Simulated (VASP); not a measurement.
Calculation: r2SCAN meta-GGA, VASP's PBE PAW potentials (set 64) (plane waves; VASP 6.6.1).

A VASP calculation is set up with these files.

**KPOINTS**
```
Automatic mesh
0
Gamma
8 8 8
0 0 0
```

INCAR:
```
SYSTEM = NaI
PREC = Accurate
ENCUT = 480
EDIFF = 1E-7
NELM = 100
ALGO = Normal
LREAL = .FALSE.
LASPH = .TRUE.
ISMEAR = 0
SIGMA = 0.05
METAGGA = R2SCAN
LMIXTAU = .TRUE.
LMAXMIX = 4
LWAVE = .FALSE.
LCHARG = .FALSE.
ISIF = 2
```

File POSCAR:
```
NaI
1.0
  0.0000000000   3.2231658243   3.2231658243
  3.2231658243   0.0000000000   3.2231658243
  3.2231658243   3.2231658243   0.0000000000
Na I
1 1
Cartesian
 -0.0000000000  -0.0250000003   0.0000000000
  3.2231658243   3.2231658243   3.2231658243
```

POTCAR, in this order: Na_pv I (PBE.64 set). Program: vasp_std.

Unless said otherwise, spin-orbit coupling is left out, though it shifts the bands of the heavy elements here.

Question: Estimate the energy per atom (σ→0), band gap (on the k-mesh).

Answer: 
* **energy per atom (σ→0)**: -15.543 eV/atom
* **band gap (on the k-mesh)**: 4.48 eV

### OSZICAR
```
...
DAV:  21    -0.310855424812E+02    0.25305E-05   -0.20631E-07  1382   0.821E-03    0.135E-03
DAV:  22    -0.310855418412E+02    0.64006E-06   -0.71563E-08  1319   0.457E-03    0.117E-03
DAV:  23    -0.310855442858E+02   -0.24446E-05   -0.29091E-07  1316   0.845E-03    0.516E-04
DAV:  24    -0.310855453234E+02   -0.10377E-05   -0.24178E-08   932   0.234E-03    0.285E-04
DAV:  25    -0.310855455758E+02   -0.25235E-06   -0.22459E-09   685   0.643E-04    0.182E-04
DAV:  26    -0.310855457500E+02   -0.17417E-06   -0.44480E-09   685   0.924E-04    0.734E-05
DAV:  27    -0.310855458241E+02   -0.74100E-07   -0.61377E-10   682   0.409E-04
   1 F= -.31085546E+02 E0= -.31085546E+02  d E =-.598522E-12
```

The compound is NaI in the rock salt structure. This cell was strained or had an atom moved on purpose.
